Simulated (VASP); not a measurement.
Given:

```
CELL_PARAMETERS angstrom
      5.06155     0.00000     0.00000
      0.00000     5.42367     0.00000
      0.00000     0.00000     6.06087
ATOMIC_POSITIONS crystal
  Tl 0.25000 0.51107 0.25832
  Tl 0.75000 0.98893 0.25832
  Tl 0.25000 0.01107 0.74168
  Tl 0.75000 0.48893 0.74168
  F  0.25000 0.56318 0.85812
  F  0.75000 0.93682 0.85812
  F  0.25000 0.06318 0.14188
  F  0.75000 0.43682 0.14188
```

Level of theory: PBEsol GGA, VASP's PBE PAW potentials (set 64) (plane waves; VASP). Numerical set-up: 520 eV cut-off, 6×5×5 Γ-centred mesh, Gaussian smearing of 0.010 eV, potentials Tl_d F.

**Question.** Estimate the energy per atom (σ→0).

**Answer.** 
The energy per atom (σ→0) is -3.957 eV/atom.

Total energies compare only between runs with the same potentials, cut-off and functional.

The compound is TlF in the sg57 structure. It was relaxed first.
